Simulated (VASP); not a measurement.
# LaIn in VASP: further runs

LaIn is run at these levels: PBEsol; tasks: single point.

All numbers are computed with VASP 6.6.1; they aren't measurements. Logs are shortened: lines on timing, memory, paths and dates and some standing lists are left out, and cuts for length are marked.

### Step 1. The cell of the first run

Symmetry: P4mm, No. 99, tetragonal system. Conventional cell: a = 3.893 Å, b = 3.893 Å, c = 3.893 Å, α = 90.00°, β = 90.00°, γ = 90.00°. La (site symmetry 4mm) has 8 In at 3.36 to 3.38 Å and 6 La at 3.89 Å within 4.4 Å. Within 4.4 Å of In (site symmetry 4mm) lie 8 La at 3.36 to 3.38 Å and 6 In at 3.89 Å.

### Step 2. Single point, PBEsol (atom 1 (La) moved 0.02 Å along y)

INCAR

```
SYSTEM = LaIn
PREC = Accurate ; ENCUT = 520
EDIFF = 1E-6 ; ISMEAR = 0
SIGMA = 0.05 ; LREAL = .FALSE.
LASPH = .TRUE. ; NELM = 60
ALGO = Normal ; ISIF = 2
LWAVE = .FALSE. ; LCHARG = .FALSE.
GGA = PS ; NBANDS = 19
```

KPOINTS

```
Automatic mesh
0
G
  8 8 8
  0 0 0
```

POSCAR

```
LaIn
1.0
    3.8933538479      0.0000000000      0.0000000000
    0.0000000000      3.8933538479      0.0000000000
    0.0000000000      0.0000000000      3.8933538479
La In
1 1
Direct
    0.0000000000      0.0051369592      0.0000000000
    0.5000000000      0.5000000000      0.5000000000
```

Potentials or basis: VASP PAW PBE potentials, release 64 (La, In_d).

Launch:

```sh
> cat potpaw_PBE.64/La/POTCAR potpaw_PBE.64/In_d/POTCAR > POTCAR
> mpirun -np 1 vasp_std > vasp.out
```

OUTCAR:

```text
SYSTEM = LaIn
   PREC = Accurate
   ENCUT = 520
   EDIFF = 1E-6
   ISMEAR = 0
   LREAL = .FALSE.
   LASPH = .TRUE.
   NELM = 60
   ISIF = 2
   GGA = PS

 ion  position               nearest neighbor table
   1  0.000  0.005  0.000-   2 3.36   2 3.36   2 3.36   2 3.36   2 3.38   2 3.38   2 3.38   2 3.38

   2  0.500  0.500  0.500-   1 3.36   1 3.36   1 3.36   1 3.36   1 3.38   1 3.38   1 3.38   1 3.38

  LATTYP: Found a simple cubic cell.
 ALAT       =     3.8933538479

  Lattice vectors:

 A1 = (   3.8933538479,   0.0000000000,   0.0000000000)
 A2 = (   0.0000000000,   3.8933538479,   0.0000000000)
 A3 = (   0.0000000000,   0.0000000000,   3.8933538479)

Analysis of symmetry for initial positions (statically):
=====================================================================
 Subroutine PRICEL returns:
 Original cell was already a primitive cell.

 Routine SETGRP: Setting up the symmetry group for a
 simple cubic supercell.

 Subroutine GETGRP returns: Found  8 space group operations
 (whereof  8 operations were pure point group operations)
 out of a pool of 48 trial point group operations.

The static configuration has the point symmetry C_4v.

Analysis of symmetry for dynamics (positions and initial velocities):
=====================================================================
 Subroutine PRICEL returns:
 Original cell was already a primitive cell.

 Routine SETGRP: Setting up the symmetry group for a
 simple cubic supercell.

 Subroutine GETGRP returns: Found  8 space group operations
 (whereof  8 operations were pure point group operations)
 out of a pool of 48 trial point group operations.

The dynamic configuration has the point symmetry C_4v.

 Subroutine INISYM returns: Found  8 space group operations
 (whereof  8 operations are pure point group operations),
 and found     1 'primitive' translations

----------------------------------------------------------------------------------------

                                     Primitive cell

  volume of cell :      59.0163

  direct lattice vectors                    reciprocal lattice vectors
     3.893353848  0.000000000  0.000000000     0.256847962  0.000000000  0.000000000
     0.000000000  3.893353848  0.000000000     0.000000000  0.256847962  0.000000000
     0.000000000  0.000000000  3.893353848     0.000000000  0.000000000  0.256847962

  length of vectors
     3.893353848  3.893353848  3.893353848     0.256847962  0.256847962  0.256847962

  position of ions in fractional coordinates (direct lattice)
     0.000000000  0.005136959  0.000000000
     0.500000000  0.500000000  0.500000000

  ion indices of the primitive-cell ions
   primitive index   ion index
                 1           1
                 2           2

----------------------------------------------------------------------------------------

 KPOINTS: Automatic mesh

Automatic generation of k-mesh.
 Grid dimensions read from file:
 generate k-points for:    8    8    8

 Generating k-lattice:

  Cartesian coordinates                     Fractional coordinates (reciprocal lattice)
     0.032105995  0.000000000  0.000000000     0.125000000  0.000000000  0.000000000
     0.000000000  0.032105995  0.000000000     0.000000000  0.125000000  0.000000000
     0.000000000  0.000000000  0.032105995     0.000000000  0.000000000  0.125000000

  Length of vectors
     0.032105995  0.032105995  0.032105995

  Shift w.r.t. Gamma in fractional coordinates (k-lattice)
     0.000000000  0.000000000  0.000000000

 Subroutine IBZKPT returns following result:
 ===========================================

 Found     75 irreducible k-points:

 Following reciprocal coordinates:
            Coordinates               Weight
  0.000000  0.000000  0.000000      1.000000
  0.125000  0.000000  0.000000      4.000000
  0.000000  0.125000  0.000000      2.000000
  0.250000  0.000000  0.000000      4.000000
  0.000000  0.250000  0.000000      2.000000
  0.375000  0.000000  0.000000      4.000000
[... 16 lines left out ...]
  0.375000  0.250000  0.000000      8.000000
  0.000000  0.375000  0.250000      8.000000
 [... further k-points ...]
   k-points           NKPTS =     75   k-points in BZ     NKDIM =     75   number of bands    NBANDS=     19
   number of dos      NEDOS =    301   number of ions     NIONS =      2
   total plane-waves  NPLWV =  27000
   dimension x,y,z NGX =    30 NGY =   30 NGZ =   30
   dimension x,y,z NGXF=    60 NGYF=   60 NGZF=   60
   ions per type =               1   1
   NGX,Y,Z   is equivalent  to a cutoff of  12.81, 12.81, 12.81 a.u.
   NGXF,Y,Z  is equivalent  to a cutoff of  25.62, 25.62, 25.62 a.u.
 SYSTEM =  LaIn
   PREC   = accura    normal or accurate (medium, high low for compatibility)
   ISTART =      0    job   : 0-new  1-cont  2-samecut
   ICHARG =      2    charge: 1-file 2-atom 10-const
   ISPIN  =      1    spin polarized calculation?
   LNONCOLLINEAR =      F non collinear calculations
   LSORBIT =      F    spin-orbit coupling
   LASPH  =      T    aspherical Exc in radial PAW
   ENCUT  =  520.0 eV  38.22 Ry    6.18 a.u.   7.24  7.24  7.24*2*pi/ulx,y,z
   NELM   =     60;   NELMIN=  2; NELMDL= -5     # of ELM steps
   EDIFF  = 0.1E-05   stopping-criterion for ELM
   LREAL  =      F    real-space projection
   EDIFFG = 0.1E-04   stopping-criterion for IOM
   NSW    =      0    number of steps for IOM
   IBRION =     -1    ionic relax: 0-MD 1-quasi-New 2-CG
   NFREE  =      0    steps in history (QN), initial steepest desc. (CG)
   ISIF   =      2    stress and relaxation
   ISYM   =      2    0-nonsym 1-usesym 2-fastsym
   POTIM  = 0.5000    time-step for ionic-motion
   TEBEG  =    0.0;   TEEND  =   0.0 temperature during run
   PSTRESS=    0.0 pullay stress
   NELECT =      24.0000    total number of electrons
   NUPDOWN=      -1.0000    fix difference up-down
   EMIN   =  10.00;   EMAX   =-10.00  energy-range for DOS
   EFERMI =   0.00;   METHOD = LEGACY
   ISMEAR =     0;   SIGMA  =   0.05  broadening in eV -4-tet -1-fermi 0-gaus
   EFERMI_NEDOS =   21; number of points for ismear=-14 and -15
   IALGO  =     38    algorithm
   IMIX   =      4    mixing-type and parameters
     AMIX     =   0.40;   BMIX     =  1.00
     AMIX_MAG =   1.60;   BMIX_MAG =  1.00
  volume/ion in A,a.u.               =      29.51       199.13
  Fermi-wavevector in a.u.,A,eV,Ry     =   1.212890  2.292030 20.015556  1.471102
  Thomas-Fermi vector in A             =   2.348359
   LORBIT       =      0    0 simple, 1 ext, 2 COOP (PROOUT), +10 PAW based schemes
   GGA     = PS    functional components
   LHFCALC =     F    Hartree Fock is set to
   AEXX    =    0.0000 exact exchange contribution
   IVDW    =     0    specifies the selected vdW correction
   LEPSILON=     F    determine dielectric tensor
   LRPA    =     F    only Hartree local field effects (RPA)
 non-spin polarized calculation
 Gauss-broadening in eV      SIGMA  =   0.05
  energy-cutoff  :      520.00
  volume of cell :       59.02
 maximum number of plane-waves:      1622
 NGX is ok and might be reduce to    30
   NGX = 15   NGY = 15   NGZ = 15

 number of electron      23.9999993 magnetization

 Free energy of the ion-electron system (eV)
  ---------------------------------------------------
  ext. energy  EPLUGINS =         0.00000000
  ---------------------------------------------------
  free energy    TOTEN  =        -9.39572200 eV

  energy without entropy =       -9.39416787  energy(sigma->0) =       -9.39494494

 E-fermi :   8.1750     XC(G=0): -10.2906

 val. band max:        8.1109990896   @ k =   0.0000   0.3750   0.0000
 cond. band min:       8.1768750829   @ k =   0.1250   0.0000   0.3750
 fundamental gap:      0.0658759932
 Fermi energy:         8.1750056724

 k-point     1 :       0.0000    0.0000    0.0000
  band No.  band energies     occupation
      1     -24.5895      2.00000
      2      -8.0638      2.00000
      3      -8.0638      2.00000
      4      -8.0638      2.00000
      5      -5.9196      2.00000
      6      -5.9195      2.00000
[... 11 lines left out ...]
     18      10.1206      0.00000
     19      10.3318      0.00000

 k-point     2 :       0.1250    0.0000    0.0000
  band No.  band energies     occupation
      1     -24.5828      2.00000
      2      -8.1688      2.00000
      3      -8.0628      2.00000
      4      -8.0628      2.00000
      5      -5.9180      2.00000
      6      -5.9006      2.00000
[... 11 lines left out ...]
     18      10.1263      0.00000
     19      10.3253      0.00000

 k-point     3 :       0.0000    0.1250    0.0000
  band No.  band energies     occupation
      1     -24.5828      2.00000
      2      -8.1688      2.00000
      3      -8.0628      2.00000
      4      -8.0628      2.00000
      5      -5.9180      2.00000
      6      -5.9005      2.00000
[... 11 lines left out ...]
     18      10.1263      0.00000
     19      10.3253      0.00000

 k-point     4 :       0.2500    0.0000    0.0000
  band No.  band energies     occupation
      1     -24.5667      2.00000
      2      -8.4089      2.00000
      3      -8.0605      2.00000
      4      -8.0604      2.00000
      5      -5.9142      2.00000
      6      -5.8657      2.00000
[... 11 lines left out ...]
     18      10.1483      0.00000
     19      10.3100      0.00000

 k-point     5 :       0.0000    0.2500    0.0000
  band No.  band energies     occupation
      1     -24.5667      2.00000
      2      -8.4089      2.00000
      3      -8.0605      2.00000
      4      -8.0605      2.00000
      5      -5.9143      2.00000
      6      -5.8657      2.00000
[... 11 lines left out ...]
     18      10.1482      0.00000
     19      10.3100      0.00000

 k-point     6 :       0.3750    0.0000    0.0000
  band No.  band energies     occupation
      1     -24.5505      2.00000
      2      -8.6330      2.00000
      3      -8.0584      2.00000
      4      -8.0583      2.00000
      5      -5.9105      2.00000
      6      -5.8638      2.00000
[... 11 lines left out ...]
     18      10.1751      0.00000
     19      10.2952      0.00000

 k-point     7 :       0.0000    0.3750    0.0000
  band No.  band energies     occupation
      1     -24.5505      2.00000
      2      -8.6329      2.00000
      3      -8.0583      2.00000
      4      -8.0583      2.00000
      5      -5.9105      2.00000
      6      -5.8639      2.00000
[... 11 lines left out ...]
     18      10.1750      0.00000
     19      10.2952      0.00000

 k-point     8 :       0.5000    0.0000    0.0000
  band No.  band energies     occupation
      1     -24.5437      2.00000
      2      -8.7218      2.00000
      3      -8.0575      2.00000
      4      -8.0574      2.00000
      5      -5.9090      2.00000
      6      -5.8631      2.00000
[... 256 lines left out ...]
 k-point    20 :       0.1250    0.0000    0.5000
  band No.  band energies     occupation
      1     -24.5375      2.00000
      2      -8.7011      2.00000
      3      -8.1364      2.00000
      4      -8.0414      2.00000
      5      -5.8992      2.00000
      6      -5.8689      2.00000
[... 11 lines left out ...]
     18      10.1943      0.00000
     19      10.2946      0.00000

 k-point    21 :       0.2500    0.2500    0.0000
  band No.  band energies     occupation
      1     -24.5447      2.00000
      2      -8.3971      2.00000
      3      -8.3341      2.00000
      4      -8.0312      2.00000
      5      -5.8900      2.00000
      6      -5.8857      2.00000
[... 11 lines left out ...]
     18      10.2493      0.00000
     19      10.2960      0.00000

 k-point    22 :       0.2500    0.0000    0.2500
  band No.  band energies     occupation
      1     -24.5447      2.00000
      2      -8.3971      2.00000
      3      -8.3342      2.00000
      4      -8.0312      2.00000
      5      -5.8900      2.00000
      6      -5.8856      2.00000
[... 11 lines left out ...]
     18      10.2492      0.00000
     19      10.2959      0.00000

 k-point    23 :       0.3750    0.2500    0.0000
  band No.  band energies     occupation
      1     -24.5290      2.00000
      2      -8.5708      2.00000
      3      -8.3333      2.00000
      4      -8.0104      2.00000
      5      -5.8870      2.00000
      6      -5.8851      2.00000
[... 11 lines left out ...]
     18      10.2924      0.00000
     19      10.3008      0.00000

 k-point    24 :       0.0000    0.3750    0.2500
  band No.  band energies     occupation
      1     -24.5290      2.00000
      2      -8.5708      2.00000
      3      -8.3333      2.00000
      4      -8.0104      2.00000
      5      -5.8871      2.00000
      6      -5.8851      2.00000
[... 11 lines left out ...]
     18      10.2924      0.00000
     19      10.3008      0.00000

 [... further k-points ...]

------------------------ aborting loop because EDIFF is reached ----------------------------------------

  FORCE on cell =-STRESS in cart. coord.  units (eV):
  Direction    XX          YY          ZZ          XY          YZ          ZX
  --------------------------------------------------------------------------------------
  -------------------------------------------------------------------------------------
  Total       -0.0094091     -0.0101412     -0.0094091      0.0000000      0.0000000     -0.0000000
  in kB       -0.2554389     -0.2753141     -0.2554389      0.0000000      0.0000000     -0.0000000
  external PRESSURE =      -0.2620639 kB  Pullay stress =       0.0000000 kB

 VOLUME and BASIS-vectors are now :
 -----------------------------------------------------------------------------
  energy-cutoff  :      520.00
  volume of cell :       59.02
      direct lattice vectors                 reciprocal lattice vectors
     3.893353848  0.000000000  0.000000000     0.256847962  0.000000000  0.000000000
     0.000000000  3.893353848  0.000000000     0.000000000  0.256847962  0.000000000
     0.000000000  0.000000000  3.893353848     0.000000000  0.000000000  0.256847962

 POSITION                                       TOTAL-FORCE (eV/Angst)
 -----------------------------------------------------------------------------------
      0.00000      0.02000      0.00000        -0.000000     -0.049756      0.000000
      1.94668      1.94668      1.94668         0.000000      0.049756     -0.000000
 -----------------------------------------------------------------------------------
    total drift:                                0.000000     -0.000603      0.000000

  FREE ENERGIE OF THE ION-ELECTRON SYSTEM (eV)
  ---------------------------------------------------
  free  energy   TOTEN  =        -9.3957219992 eV

  energy  without entropy=       -9.3941678718  energy(sigma->0) =       -9.39494494
```

It took 46 s on 1 thread of Intel Xeon 6975P-C (Granite Rapids), shared host; peak memory 0.25 GiB.

What came out:

```yaml
Free_energy: -9.3957 eV
Pressure: 0.0 GPa
Largest_force: 0.050 eV/Å
Band_gap_on_the_k_mesh: zero (bands 12 and 13 overlap by 2.72 eV)
```

Forces in eV/Å, atoms in the order of the input:
```
La   0.000 -0.050  0.000
In   0.000  0.050  0.000
```

Caveat: the cell differs from its parent crystal (atom 1 (La) moved 0.02 Å along y); the PAW data sets were made with another functional, which shifts forces and pressure a little; spin-orbit coupling is left out, which moves the levels of the heavy elements.

### Step 3. Single point, PBEsol

INCAR

```
  PREC = Accurate
  ENCUT = 520
  EDIFF = 1E-6
  ISMEAR = 0
  SIGMA = 0.05
  LREAL = F
  LASPH = T
  NELM = 60
  ALGO = Normal
  ISIF = 2
  LWAVE = F
  LCHARG = F
  GGA = PS
  NBANDS = 19
```

KPOINTS

```
regular mesh
0
Gamma
  8 8 8
```

POSCAR

```
LaIn
1.0
    3.8933538479      0.0000000000      0.0389335385
    0.0000000000      3.8933538479      0.0000000000
    0.0389335385      0.0000000000      3.8933538479
La In
1 1
Direct
    0.0000000000      0.0000000000      0.0000000000
    0.5000000000      0.5000000000      0.5000000000
```

Potentials or basis: VASP PAW PBE potentials, release 64 (La, In_d).

Launch:

```sh
> cat potpaw_PBE.64/La/POTCAR potpaw_PBE.64/In_d/POTCAR > POTCAR
> mpirun -np 1 vasp_std > vasp.out
```

Run time: 54 s. Hardware: 1 thread of Intel Xeon 6975P-C (Granite Rapids), shared host; peak memory 0.29 GiB.

It converged, with:

```
Free energy            : -9.3932 eV
Pressure               : 0.0 GPa
Band gap on the k mesh : zero (bands 12 and 13 overlap by 2.70 eV)
```

Stress tensor (GPa, compression positive):
```
 0.00  0.00 -0.83
 0.00 -0.03  0.00
-0.83  0.00  0.00
```

Levels at points of the mesh, in eV from the Fermi level:
```csv
k point,band 9,band 10,band 11,band 12,band 13,band 14,band 15,band 16
"(0.00, 0.00, 0.00)",-14.03,-7.05,-0.47,-0.46,1.59,1.60,1.61,1.94
"(0.50, 0.00, 0.00)",-13.97,-4.75,-3.14,0.02,0.59,0.61,1.66,1.87
"(0.00, 0.50, 0.00)",-13.97,-4.75,-3.14,0.03,0.50,0.69,1.66,1.87
"(0.50, 0.50, 0.00)",-13.94,-5.24,-0.40,-0.40,0.07,1.65,1.90,1.90
"(0.50, 0.00, 0.50)",-13.94,-5.24,-0.46,-0.33,0.07,1.65,1.90,1.90
"(0.50, 0.50, 0.50)",-13.93,-3.03,-2.53,-2.50,-2.48,1.97,1.97,1.98
```

Caveat: the PAW data sets were made with another functional, which shifts forces and pressure a little; spin-orbit coupling is left out, which moves the levels of the heavy elements.

The gap in the log of VASP goes by the Fermi energy; the results here count the filled bands.